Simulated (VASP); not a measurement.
# C₂F₂: constrained molecular dynamics

C₂F₂, molecule in box, 4 atoms in the cell. PBE, constrained or biased molecular dynamics; PAW potentials F, C (PBE set).

Held coordinates: R 3 1.

## Input

INCAR:
```
SYSTEM = CF
PREC     = Normal         ! precision mode
EDIFF    = 1E-5           ! SCF threshold, eV
LREAL    = .False.        ! projectors in reciprocal space
ALGO     = Normal         ! electronic algorithm
NELMIN   = 4            
ISYM     = 0            
LWAVE    = .False.        ! write WAVECAR
LCHARG   = .False.        ! write CHGCAR
IBRION   = 0              ! ionic algorithm
ISIF     = 2              ! what is computed and relaxed
TEBEG    = 350          
POTIM    = 1.0            ! step
RANDOM_SEED= 746479 0 0   
ENCUT    = 400            ! plane-wave cutoff, eV
ISMEAR   = 0              ! smearing method
SIGMA    = 0.02           ! smearing width, eV
MDALGO   = 2            
SMASS    = 0            
LBLUEOUT = .True.       
NSW      = 40             ! ionic steps
```

KPOINTS:
```
k-points
0
Gamma
  1 1 1
```

ICONST:
```
R 3 1 0
R 3 4 7
A 1 3 4 7
M 3 1 4 7
P 3 1 3 4 7
W 3 1 1.53 9 14 7
cX 3 7
X 1 7
```

POSCAR:
```
CF
1.0
    8.5000000000      0.0000000000      0.0000000000
    0.0000000000      8.5000000000      0.0000000000
    0.0000000000      0.0000000000     10.0000000000
F C
2 2
Direct
    0.4823235300      0.5168352900      0.6857900000
    0.5176764700      0.4831647100      0.3142100000
    0.4944058800      0.5053294100      0.5588300000
    0.5055941200      0.4946705900      0.4411700000
```

Commands:
```
cat potpaw_PBE.64/F/POTCAR potpaw_PBE.64/C/POTCAR > POTCAR
mpirun -np 1 vasp_gam > vasp.out
```

## Result

- Mean force dA/dxi (eV per unit): -1.10

The thermostat is set to 350 K; after its first fifth the run averages 328 K.

The constraints are off by 4.9e-06 at most, with SHAKETOL = 1e-05.

ICONST:
```
R 3 1 0
R 3 4 7
A 1 3 4 7
M 3 1 4 7
P 3 1 3 4 7
W 3 1 1.53 9 14 7
cX 3 7
X 1 7
```

REPORT:
```
MDALGO =   2
               SCALING =       0
                 CNEXP =     9.000   14.000
           EQUI_REGIME =      0
          SHAKEMAXITER =      1000
              SHAKETOL =   0.100000E-04
          SHAKETOLSOFT =   0.100000E-04
              SHAKESCA =    2.00000000
           RANDOM_SEED =            746479                0                0

   original number of atomic DOF:          9
   number of independent constraints:      1
   number of active DOF:                   8

========================================
         MD step No.       1
========================================

  Atomic velocities initialized by STEP_tb

  >Monit_coord
   mc> R          1.18391
   mc> A          3.14152
   mc> M          0.04679
   mc> P          1.07905
   mc> W          0.87260
   mc> cX         4.20245
   mc> X          0.48232

  SHAKE converged in    9 steps

  >Const_coord
   cc> R    1.27750   1.27750  0.435817E-05

  >Blue_moon
        lambda        |z|^(-1/2)    GkT           |z|^(-1/2)*(lambda+GkT)
   b_m> -0.847595E+00  0.271269E+01 -0.123807E-14 -0.229926E+01

  >Energies
                    E_tot             E_pot             E_kin               EPS                ES
[... 57 lines left out ...]
   mc> M          0.16438
   mc> P          1.06066
   mc> W          0.87260
   mc> cX         4.07858
   mc> X          0.47205

  SHAKE converged in   10 steps

  >Const_coord
   cc> R    1.27750   1.27750  0.254451E-05

  >Blue_moon
        lambda        |z|^(-1/2)    GkT           |z|^(-1/2)*(lambda+GkT)
   b_m> -0.991665E+00  0.271269E+01  0.213925E-13 -0.269008E+01

  >Energies
                    E_tot             E_pot             E_kin               EPS                ES
   e_b>   -0.21776691E+02   -0.21874516E+02    0.16160131E+00    0.16981345E-02   -0.64182673E-01

  >Temperature
               T_sim     T_inst
   tmprt>    350.000    468.823

  >Thermostat:
           s(n+1) sdot(n+1)      s(n)   sdot(n)        Qs
   s_b>  -0.27609  -0.00776  -0.26600  -0.01242   0.00294

           RANDOM_SEED =            746479               24                0
```

Limits: the run is only 0.04 ps long, so its averages are rough.

VASP 6.6.1 took 103 s on 1 core (Intel Xeon Platinum 8488C (Sapphire Rapids)), a shared host.
